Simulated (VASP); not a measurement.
Method: MS2 meta-GGA, VASP's PBE PAW potentials (set 64) (plane waves; VASP).

A VASP calculation is set up with these files.

KPOINTS:
```
Regular mesh
0
gamma
9 9 9
```

**POSCAR**
```
YN
1
    0.0000000000     2.4893784330     2.4893784330
    2.4893784330     0.0000000000     2.4893784330
    2.4893784330     2.4893784330     0.0000000000
Y N
1 1
Direct
  0.0000000000   0.0000000000   0.0000000000
  0.5000000000   0.5000000000   0.5000000000
```

### INCAR
```
! general
SYSTEM  = YN
PREC    = Accurate
ENCUT   = 520
LREAL   = F
LASPH   = T

! electronic loop
EDIFF   = 1E-7
NELM    = 100
ALGO    = Normal
LMAXMIX = 4
LMIXTAU = T

! smearing
ISMEAR  = 0
SIGMA   = 0.05

! functional
METAGGA = MS2

! ions
ISIF    = 2

! output
LWAVE   = F
LCHARG  = F
```

POTCAR, in this order: Y_sv N (PBE.64 set). Program: vasp_std.

Output of the run:

OUTCAR:
```
 ion  position               nearest neighbor table
   1  0.000  0.000  0.000-   2 2.49   2 2.49   2 2.49   2 2.49   2 2.49   2 2.49
   2  0.500  0.500  0.500-   1 2.49   1 2.49   1 2.49   1 2.49   1 2.49   1 2.49
  LATTYP: Found a face centered cubic cell.
 ALAT       =     4.9787568660
 Subroutine PRICEL returns:
 Original cell was already a primitive cell.
 Subroutine GETGRP returns: Found 48 space group operations
The static configuration has the point symmetry O_h .
The dynamic configuration has the point symmetry O_h .
 Subroutine INISYM returns: Found 48 space group operations
 Subroutine IBZKPT returns following result:
 Found     35 irreducible k-points:

 Following reciprocal coordinates:
            Coordinates               Weight
  0.000000  0.000000  0.000000      1.000000
  0.111111  0.000000  0.000000      8.000000
  0.222222  0.000000  0.000000      8.000000
  0.333333  0.000000  0.000000      8.000000
  0.444444  0.000000  0.000000      8.000000
  0.111111  0.111111  0.000000      6.000000
  0.222222  0.111111  0.000000     24.000000
  0.333333  0.111111  0.000000     24.000000
  0.444444  0.111111  0.000000     24.000000
 -0.444444  0.111111  0.000000     24.000000
 -0.333333  0.111111  0.000000     24.000000
 -0.222222  0.111111  0.000000     24.000000
 -0.111111  0.111111  0.000000     12.000000
  0.222222  0.222222  0.000000      6.000000
  0.333333  0.222222  0.000000     24.000000
  0.444444  0.222222  0.000000     24.000000
 -0.444444  0.222222  0.000000     24.000000
 -0.333333  0.222222  0.000000     24.000000
 -0.222222  0.222222  0.000000     12.000000
  0.333333  0.333333  0.000000      6.000000
  0.444444  0.333333  0.000000     24.000000
 -0.444444  0.333333  0.000000     24.000000
 -0.333333  0.333333  0.000000     12.000000
  0.444444  0.444444  0.000000      6.000000
...
```

**OSZICAR**
```
       N       E                     dE             d eps       ncg     rms          rms(c)
DAV:   1     0.327408145932E+02    0.32741E+02   -0.81814E+03   840   0.125E+03
DAV:   2    -0.387309988117E+02   -0.71472E+02   -0.65122E+02  1092   0.243E+02
DAV:   3    -0.429494380282E+02   -0.42184E+01   -0.39531E+01  1220   0.464E+01
DAV:   4    -0.430494019900E+02   -0.99964E-01   -0.99234E-01   960   0.660E+00
DAV:   5    -0.430531060704E+02   -0.37041E-02   -0.37029E-02  1232   0.932E-01    0.398E+01
DAV:   6    -0.159145952895E+02    0.27139E+02   -0.74124E+01   972   0.456E+01    0.235E+01
DAV:   7    -0.230793178574E+02   -0.71647E+01   -0.13571E+01  1052   0.244E+01    0.215E+01
DAV:   8    -0.173707257415E+02    0.57086E+01   -0.23086E+01  1392   0.227E+01    0.162E+01
DAV:   9    -0.361924065655E+02   -0.18822E+02   -0.20408E+01  1328   0.369E+01    0.765E+00
DAV:  10    -0.206080929383E+02    0.15584E+02   -0.94425E+00  1272   0.264E+01    0.725E+00
DAV:  11    -0.207808790768E+02   -0.17279E+00   -0.16928E+00  1324   0.134E+01    0.402E+00
DAV:  12    -0.204969159765E+02    0.28396E+00   -0.52620E-01   864   0.961E+00    0.336E+00
DAV:  13    -0.204991699799E+02   -0.22540E-02   -0.21609E-02  1268   0.100E+00    0.346E+00
DAV:  14    -0.204247205577E+02    0.74449E-01   -0.41343E-02   872   0.281E+00    0.355E+00
DAV:  15    -0.208876914748E+02   -0.46297E+00   -0.76046E-01  1316   0.632E+00    0.415E+00
DAV:  16    -0.208497351569E+02    0.37956E-01   -0.10410E-02  1020   0.117E+00    0.411E+00
DAV:  17    -0.209172157085E+02   -0.67481E-01   -0.89316E-03  1368   0.625E-01    0.450E+00
DAV:  18    -0.209686980021E+02   -0.51482E-01   -0.28342E-02   852   0.200E+00    0.545E+00
DAV:  19    -0.210116940794E+02   -0.42996E-01   -0.44900E-03  1324   0.497E-01    0.571E+00
DAV:  20    -0.209885797910E+02    0.23114E-01   -0.27500E-03   840   0.663E-01    0.543E+00
DAV:  21    -0.209932469502E+02   -0.46672E-02   -0.12532E-04  1028   0.136E-01    0.544E+00
DAV:  22    -0.208387432430E+02    0.15450E+00   -0.72250E-02  1080   0.289E+00    0.394E+00
DAV:  23    -0.207552009375E+02    0.83542E-01   -0.47211E-02  1280   0.163E+00    0.305E+00
DAV:  24    -0.207028920459E+02    0.52309E-01   -0.25178E-02  1312   0.104E+00    0.234E+00
DAV:  25    -0.206798269234E+02    0.23065E-01   -0.12714E-02  1292   0.874E-01    0.170E+00
DAV:  26    -0.206666454149E+02    0.13182E-01   -0.60645E-03  1320   0.553E-01    0.133E+00
DAV:  27    -0.206603512404E+02    0.62942E-02   -0.25970E-03  1200   0.437E-01    0.941E-01
DAV:  28    -0.206491711011E+02    0.11180E-01   -0.15792E-02  1304   0.872E-01    0.286E-01
DAV:  29    -0.206489096400E+02    0.26146E-03   -0.41101E-04   904   0.229E-01    0.170E-01
DAV:  30    -0.206484735970E+02    0.43604E-03   -0.64116E-04  1312   0.194E-01    0.397E-02
DAV:  31    -0.206484344783E+02    0.39119E-04   -0.23688E-05   908   0.623E-02    0.165E-02
DAV:  32    -0.206484428105E+02   -0.83321E-05   -0.16577E-05  1072   0.358E-02    0.150E-02
DAV:  33    -0.206484444106E+02   -0.16001E-05   -0.53353E-06  1068   0.263E-02    0.159E-02
DAV:  34    -0.206484406418E+02    0.37688E-05   -0.16257E-06   940   0.137E-02    0.117E-02
DAV:  35    -0.206484318693E+02    0.87725E-05   -0.11025E-06  1012   0.116E-02    0.681E-03
DAV:  36    -0.206484276036E+02    0.42656E-05   -0.17233E-07   700   0.531E-03    0.401E-03
DAV:  37    -0.206484252475E+02    0.23562E-05   -0.13111E-07   644   0.293E-03    0.201E-03
DAV:  38    -0.206484233635E+02    0.18840E-05   -0.50354E-08   452   0.255E-03    0.106E-03
DAV:  39    -0.206484227536E+02    0.60994E-06   -0.22043E-08   424   0.125E-03    0.305E-04
DAV:  40    -0.206484223556E+02    0.39794E-06   -0.16862E-08   432   0.966E-04    0.210E-04
DAV:  41    -0.206484224888E+02   -0.13319E-06   -0.68734E-09   424   0.530E-04    0.116E-04
DAV:  42    -0.206484225326E+02   -0.43812E-07   -0.32525E-09   432   0.368E-04
   1 F= -.20648423E+02 E0= -.20648423E+02  d E =-.887597E-16
```

### OUTCAR
```
------------------------ aborting loop because EDIFF is reached ----------------------------------------
  FORCE on cell =-STRESS in cart. coord.  units (eV):
  Direction    XX          YY          ZZ          XY          YZ          ZX
  --------------------------------------------------------------------------------------
  Total       -1.6768202     -1.6768202     -1.6768202      0.0000000      0.0000000      0.0000000
  in kB      -87.0751653    -87.0751653    -87.0751653      0.0000000      0.0000000      0.0000000
  external PRESSURE =     -87.0751653 kB  Pullay stress =       0.0000000 kB
  volume of cell :       30.85
      direct lattice vectors                 reciprocal lattice vectors
     0.000000000  2.489378433  2.489378433    -0.200853351  0.200853351  0.200853351
     2.489378433  0.000000000  2.489378433     0.200853351 -0.200853351  0.200853351
     2.489378433  2.489378433  0.000000000     0.200853351  0.200853351 -0.200853351
 POSITION                                       TOTAL-FORCE (eV/Angst)
 -----------------------------------------------------------------------------------
      0.00000      0.00000      0.00000        -0.000000     -0.000000     -0.000000
      2.48938      2.48938      2.48938         0.000000      0.000000      0.000000
 -----------------------------------------------------------------------------------
    total drift:                                0.000000      0.000000      0.000000
  FREE ENERGIE OF THE ION-ELECTRON SYSTEM (eV)
  ---------------------------------------------------
  free  energy   TOTEN  =       -20.6484225326 eV

  energy  without entropy=      -20.6484225326  energy(sigma->0) =      -20.64842253
```
(Selected blocks of OUTCAR.)

OUTCAR:
```
 val. band max:        3.7081590168   @ k =   0.0000   0.0000   0.0000

 cond. band min:       4.2474116598   @ k =   0.4444   0.4444   0.0000


 Fermi energy:         3.9786943258

 k-point     1 :       0.0000    0.0000    0.0000
  band No.  band energies     occupation
      1     -38.4373      2.00000
      2     -17.5654      2.00000
      3     -17.5654      2.00000
      4     -17.5654      2.00000
      5     -10.0063      2.00000
      6       3.7082      2.00000
      7       3.7082      2.00000
      8       3.7082      2.00000
      9       7.0727      0.00000
     10       7.0727      0.00000
     11       7.0727      0.00000
     12       7.6694      0.00000

 k-point     2 :       0.1111    0.0000    0.0000
  band No.  band energies     occupation
      1     -38.4266      2.00000
      2     -17.6888      2.00000
      3     -17.5734      2.00000
      4     -17.5734      2.00000
      5      -9.8278      2.00000
      6       2.9742      2.00000
      7       3.3397      2.00000
      8       3.3397      2.00000
      9       7.1280      0.00000
     10       7.3581      0.00000
     11       7.3581      0.00000
     12       8.3915      0.00000

 k-point     3 :       0.2222    0.0000    0.0000
  band No.  band energies     occupation
      1     -38.3995      2.00000
      2     -17.9821      2.00000
      3     -17.5937      2.00000
      4     -17.5937      2.00000
      5      -9.3869      2.00000
      6       1.6574      2.00000
      7       2.6224      2.00000
      8       2.6224      2.00000
      9       7.3715      0.00000
     10       8.1077      0.00000
     11       8.1077      0.00000
     12       9.7760      0.00000

 k-point     4 :       0.3333    0.0000    0.0000
  band No.  band energies     occupation
      1     -38.3685      2.00000
      2     -18.2887      2.00000
      3     -17.6166      2.00000
      4     -17.6165      2.00000
      5      -8.8939      2.00000
      6       0.5165      2.00000
...
```

The compound is YN in the rock salt structure. This cell is one point of a volume scan, at 1.06 of the reference volume.
